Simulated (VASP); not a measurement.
Level of theory: LDA (Ceperley-Alder, Perdew-Zunger), VASP's LDA PAW potentials (set 64) (plane waves; VASP).

VASP input:

INCAR:
```
SYSTEM = Ti3Al
ALGO = Normal   ! blocked Davidson
LORBIT = 11
PREC = Accurate
LMAXMIX = 4   ! l cut-off of mixed one-centre charges
ENCUT = 400   ! plane-wave cut-off (eV)
ISMEAR = 0   ! Gaussian
LCHARG = .FALSE.
ICHARG = 11   ! fixed density
LWAVE = .FALSE.
LREAL = .FALSE.
LASPH = .TRUE.
EDIFF = 1E-7   ! SCF stop (eV)
ISPIN = 2
SIGMA = 0.05   ! width (eV)
NELM = 100
```

### KPOINTS
```
k-points along high-symmetry lines
15
Line-mode
Reciprocal
  0.000000   0.000000   0.000000 ! GAMMA
  0.500000   0.000000   0.500000 ! X

  0.500000   0.000000   0.500000 ! X
  0.625000   0.250000   0.625000 ! U

  0.375000   0.375000   0.750000 ! K
  0.000000   0.000000   0.000000 ! GAMMA

  0.000000   0.000000   0.000000 ! GAMMA
  0.500000   0.500000   0.500000 ! L

  0.500000   0.500000   0.500000 ! L
  0.500000   0.250000   0.750000 ! W

  0.500000   0.250000   0.750000 ! W
  0.500000   0.000000   0.500000 ! X
```

### POSCAR
```
Ti3Al
4.4472470
  0.0000000000   0.7071067916   0.7071067916
  0.7071067916   0.0000000000   0.7071067916
  0.7071067916   0.7071067916   0.0000000000
Ti Al
3 1
Cartesian
  1.0606601874   1.0606601874   1.0606601874
  0.3535533958   0.3535533958   0.3535533958
  0.0000000000   0.0000000000   0.0000000000
  0.7071067916   0.7071067916   0.7071067916
```

POTCAR, in this order: Ti_sv Al (LDA.64 set). Program: vasp_std. Read from the step before: CHGCAR. The INCAR's line for the spin-polarised start is left out here.

Output

OUTCAR:
```
 ion  position               nearest neighbor table
   1  0.750  0.750  0.750-   4 2.72   4 2.72   4 2.72   3 2.72   3 2.72   3 2.72   4 2.72   3 2.72
  LATTYP: Found a face centered cubic cell.
 ALAT       =     6.2893571150
 Subroutine PRICEL returns:
 Original cell was already a primitive cell.
 Subroutine GETGRP returns: Found 48 space group operations
The static configuration has the point symmetry O_h .
The dynamic configuration has the point symmetry O_h .
The overall configuration has the point symmetry O_h .
 Subroutine INISYM returns: Found 48 space group operations
   k-points           NKPTS =     90   k-points in BZ     NKDIM =     90   number of bands    NBANDS=     23
   number of dos      NEDOS =    301   number of ions     NIONS =      4
   total plane-waves  NPLWV =  27000
   dimension x,y,z NGX =    30 NGY =   30 NGZ =   30
   dimension x,y,z NGXF=    60 NGYF=   60 NGZF=   60
   ions per type =               3   1
   PREC   = accura    normal or accurate (medium, high low for compatibility)
   ISTART =      0    job   : 0-new  1-cont  2-samecut
   ICHARG =     11    charge: 1-file 2-atom 10-const
   ISPIN  =      2    spin polarized calculation?
   LNONCOLLINEAR =      F non collinear calculations
   LSORBIT =      F    spin-orbit coupling
   INIWAV =      1    electr: 0-lowe 1-rand  2-diag
   ENCUT  =  400.0 eV  29.40 Ry    5.42 a.u.   7.25  7.25  7.25*2*pi/ulx,y,z
...
```

**OSZICAR**
```
       N       E                     dE             d eps       ncg     rms          rms(c)
DAV:   1     0.405437030395E+03    0.40544E+03   -0.17955E+04  8304   0.171E+03
DAV:   2     0.204772617768E+02   -0.38496E+03   -0.38225E+03  8336   0.520E+02
DAV:   3    -0.260436644428E+02   -0.46521E+02   -0.46065E+02 16384   0.151E+02
DAV:   4    -0.302358872408E+02   -0.41922E+01   -0.41600E+01 12087   0.379E+01
DAV:   5    -0.304626498263E+02   -0.22676E+00   -0.22618E+00 13191   0.821E+00
DAV:   6    -0.304675529478E+02   -0.49031E-02   -0.49005E-02 12015   0.122E+00
DAV:   7    -0.304677782250E+02   -0.22528E-03   -0.22524E-03 13320   0.219E-01
DAV:   8    -0.304677877722E+02   -0.95472E-05   -0.95460E-05 12192   0.349E-02
DAV:   9    -0.304677884079E+02   -0.63572E-06   -0.63631E-06 12392   0.731E-03
DAV:  10    -0.304677884591E+02   -0.51125E-07   -0.50064E-07  9531   0.162E-03
   1 F= -.30467788E+02 E0= -.30463744E+02  d E =-.808965E-02  mag=     0.9877
```

File OUTCAR:
```



 magnetization (x)

# of ion       s       p       d       tot
------------------------------------------
    1        0.001   0.031   0.147   0.178
    2        0.001   0.031   0.147   0.178
    3        0.004   0.013   0.668   0.685
    4       -0.003  -0.003   0.000  -0.006
--------------------------------------------------
tot          0.003   0.071   0.962   1.036
```
(Selected blocks of OUTCAR.)

OUTCAR:
```
 val. band max:        8.6541207558   @ k =   0.5000   0.4821   0.5179

 cond. band min:       8.6561425747   @ k =   0.2946   0.2946   0.5893



 spin component 1

 k-point     1 :       0.0000    0.0000    0.0000
  band No.  band energies     occupation
      1     -47.1166      1.00000
      2     -46.9773      1.00000
      3     -46.8347      1.00000
      4     -23.8499      1.00000
      5     -23.8499      1.00000
      6     -23.8499      1.00000
      7     -23.7646      1.00000
      8     -23.7646      1.00000
      9     -23.7646      1.00000
     10     -23.3816      1.00000
     11     -23.3816      1.00000
     12     -23.3816      1.00000
     13       0.9765      1.00000
     14       6.7812      1.00000
     15       6.7812      1.00000
     16       6.8409      1.00000
     17       6.8409      1.00000
     18       6.8409      1.00000
     19       8.5925      0.96375
     20       8.5925      0.96375
     21       8.5925      0.96375
     22      11.0962      0.00000
     23      11.0962      0.00000

 k-point     2 :       0.0357    0.0000    0.0357
  band No.  band energies     occupation
      1     -47.1156      1.00000
      2     -46.9775      1.00000
      3     -46.8354      1.00000
      4     -23.8565      1.00000
      5     -23.8565      1.00000
      6     -23.8497      1.00000
      7     -23.7624      1.00000
      8     -23.7587      1.00000
      9     -23.7587      1.00000
     10     -23.3844      1.00000
     11     -23.3809      1.00000
     12     -23.3809      1.00000
     13       0.9985      1.00000
     14       6.6549      1.00000
     15       6.7937      1.00000
     16       6.8522      1.00000
     17       6.8522      1.00000
     18       6.9472      1.00000
     19       8.5683      0.99343
     20       8.5951      0.95743
     21       8.5951      0.95743
     22      11.0647      0.00000
     23      11.0668      0.00000

...
```

The density is held fixed in this step, so its total energy and stress have no physical meaning. The moments, Fermi level and occupations are summed over the k-points on these lines alone, not over a full mesh, so they aren't the crystal's own values. The crystal is a metal: the printed band maximum and minimum don't mark a gap. The run has a spin-polarised start.

The structure comes from a computed database's Ti3Al entry (Fm-3m); the known Ti3Al phase is hexagonal (D0_19), not this cubic one. It was relaxed first, which changed the volume by -8 %.
